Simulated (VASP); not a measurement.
Output of a VASP run:

### OSZICAR
```
       N       E                     dE             d eps       ncg     rms          rms(c)
DAV:   1     0.829226227981E+03    0.82923E+03   -0.48968E+04  1318   0.915E+02
DAV:   2     0.259414759587E+02   -0.80328E+03   -0.78311E+03  1579   0.243E+02
DAV:   3    -0.340312165106E+02   -0.59973E+02   -0.59561E+02  1444   0.669E+01
DAV:   4    -0.354619480962E+02   -0.14307E+01   -0.14291E+01  1554   0.104E+01
DAV:   5    -0.354817647100E+02   -0.19817E-01   -0.19812E-01  1492   0.138E+00    0.141E+01
DAV:   6    -0.333973656155E+02    0.20844E+01   -0.39700E+00  1357   0.883E+00    0.124E+01
DAV:   7    -0.332397511925E+02    0.15761E+00   -0.19987E+00  1394   0.388E+00    0.355E+00
DAV:   8    -0.332089183431E+02    0.30833E-01   -0.28416E-01  1391   0.242E+00    0.150E+00
DAV:   9    -0.332097861955E+02   -0.86785E-03   -0.34572E-02  1463   0.788E-01    0.255E-01
DAV:  10    -0.332084789713E+02    0.13072E-02   -0.71043E-03  1396   0.423E-01    0.906E-02
DAV:  11    -0.332085404917E+02   -0.61520E-04   -0.61880E-04  1431   0.803E-02    0.854E-02
DAV:  12    -0.332085701484E+02   -0.29657E-04   -0.10996E-04  1436   0.418E-02    0.513E-02
DAV:  13    -0.332085888957E+02   -0.18747E-04   -0.64930E-05  1428   0.337E-02    0.733E-02
DAV:  14    -0.332085856333E+02    0.32624E-05   -0.87569E-06  1292   0.798E-03    0.337E-02
DAV:  15    -0.332085856155E+02    0.17828E-07   -0.11162E-06   804   0.246E-03
   1 F= -.33208586E+02 E0= -.33208586E+02  d E =-.566650E-20
```

OUTCAR:
```
------------------------ aborting loop because EDIFF is reached ----------------------------------------
  FORCE on cell =-STRESS in cart. coord.  units (eV):
  Direction    XX          YY          ZZ          XY          YZ          ZX
  --------------------------------------------------------------------------------------
  Total       -2.4612717     -2.4612721     -2.5729871      0.0000000      0.0000000      0.0000000
  in kB       -5.4473623     -5.4473631     -5.6946143      0.0000000      0.0000000      0.0000000
  external PRESSURE =      -5.5297799 kB  Pullay stress =       0.0000000 kB
  volume of cell :      723.91
      direct lattice vectors                 reciprocal lattice vectors
     4.356268000  0.000000000  0.000000000     0.229554288  0.132533221  0.000000000
    -2.178134000  3.772639000  0.000000000     0.000000000  0.265066443  0.000000000
     0.000000000  0.000000000 44.047782000     0.000000000  0.000000000  0.022702619
  FREE ENERGIE OF THE ION-ELECTRON SYSTEM (eV)
  ---------------------------------------------------
  free  energy   TOTEN  =       -33.2085856155 eV

  energy  without entropy=      -33.2085856155  energy(sigma->0) =      -33.20858562
```
(Selected blocks of OUTCAR.)

File POSCAR:
```
CdI2
1
    4.3562680000     0.0000000000     0.0000000000
   -2.1781340000     3.7726390000     0.0000000000
    0.0000000000     0.0000000000    44.0477820000
Cd I
6 12
Direct
  0.3333330000   0.6666670000   0.2500000000
  0.6666670000   0.3333330000   0.7500000000
  0.0000000000   0.0000000000   0.4167000000
  0.0000000000   0.0000000000   0.5833000000
  0.0000000000   0.0000000000   0.0834000000
  0.0000000000   0.0000000000   0.9166000000
  0.6666670000   0.3333330000   0.3771000000
  0.3333330000   0.6666670000   0.6229000000
  0.3333330000   0.6666670000   0.1231000000
  0.6666670000   0.3333330000   0.8769000000
  0.3333330000   0.6666670000   0.9564000000
  0.6666670000   0.3333330000   0.0436000000
  0.6666670000   0.3333330000   0.5437000000
  0.3333330000   0.6666670000   0.4563000000
  0.3333330000   0.6666670000   0.7897000000
  0.6666670000   0.3333330000   0.2103000000
  0.0000000000   0.0000000000   0.7104000000
  0.0000000000   0.0000000000   0.2896000000
```

Question: Reconstruct the remaining input files.

Answer: This is not unique; one that fits is the input of the run itself, PBE GGA, plane waves, VASP's PBE PAW potentials (set 64).

INCAR:
```
SYSTEM=CdI2
GGA=PE   # PBE
LCHARG=F
SIGMA=0.02
LASPH=T   # aspherical one-centre terms
EDIFF=1E-6
ISMEAR=0
LREAL=Auto   # projection in real space or not
ALGO=Normal   # blocked Davidson
ENCUT=300   # plane-wave cut-off (eV)
ISIF=2   # forces and stress, cell fixed
LMAXMIX=4   # l cut-off of mixed one-centre charges
LWAVE=F
NELM=100   # most electronic steps
PREC=Accurate
```

File KPOINTS:
```
Automatic mesh
0
G
6 6 1
0 0 0
```

POTCAR, in this order: Cd I (PBE.64 set). Program: vasp_std.

At this cut-off the stress carries a Pulay error, which pulls relaxed volumes low.

The structure comes from a computed database's CdI2 entry; how it stands against other phases isn't given here. The cell was not relaxed at this level.
